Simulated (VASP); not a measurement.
Level of theory: vdW-DF2, VASP's PBE PAW potentials (set 64) (plane waves; VASP).

Input for VASP

### INCAR
```
! general
SYSTEM  =NbC
PREC    =Accurate
ENCUT   =520
LREAL   =F
LASPH   =T

! electronic loop
EDIFF   =1E-6
NELM    =100
ALGO    =Normal
LMAXMIX =4

! smearing
ISMEAR  =1
SIGMA   =0.1

! functional
GGA     =ML
LUSE_VDW=T
AGGAC   =0.0
ZAB_VDW =-1.8867

! ions
IBRION  =2
NSW     =60
ISIF    =3
EDIFFG  =-0.01

! output
LWAVE   =F
LCHARG  =F
```

File POSCAR:
```
NbC
1
    0.0000000000     2.2839935701     2.2839935701
    2.2839935701    -0.0000000000     2.2839935701
    2.2839935701     2.2839935701     0.0000000000
Nb C
1 1
Direct
  0.0000000000   0.0000000000   0.0000000000
  0.5000000000   0.5000000000   0.5000000000
```

### KPOINTS
```
Automatic mesh
0
Gamma
12 12 12
0 0 0
```

POTCAR, in this order: Nb_sv C (PBE.64 set). Program: vasp_std.

Q: What does the run give for the energy per atom (σ→0), band gap (on the k-mesh)?

A: 
```yaml
energy per atom (σ→0): -7405 meV/atom
band gap (on the k-mesh): none (metal, semimetal or under 0.01 eV)
```

### OSZICAR
```
...
DAV:   7    -0.147977838031E+02    0.32505E+00   -0.17822E+00  2632   0.136E+01    0.230E+00
DAV:   8    -0.148129421975E+02   -0.15158E-01   -0.12491E-01  2644   0.451E+00    0.805E-01
DAV:   9    -0.148103316042E+02    0.26106E-02   -0.12509E-02  2804   0.142E+00    0.235E-01
DAV:  10    -0.148111250314E+02   -0.79343E-03   -0.18710E-03  2012   0.524E-01    0.965E-02
DAV:  11    -0.148110960954E+02    0.28936E-04   -0.15341E-04  2732   0.142E-01    0.222E-02
DAV:  12    -0.148111087778E+02   -0.12682E-04   -0.53781E-05  2124   0.834E-02    0.134E-02
DAV:  13    -0.148111078911E+02    0.88675E-06   -0.43612E-06  2284   0.215E-02
   1 F= -.14811108E+02 E0= -.14810583E+02  d E =-.148111E+02
```

The compound is NbC in the rock salt structure. It was relaxed first, which changed the volume by +7 %. The start is the result of an earlier pass. The electron count is odd and the run is not spin-polarised, which forces a metal.
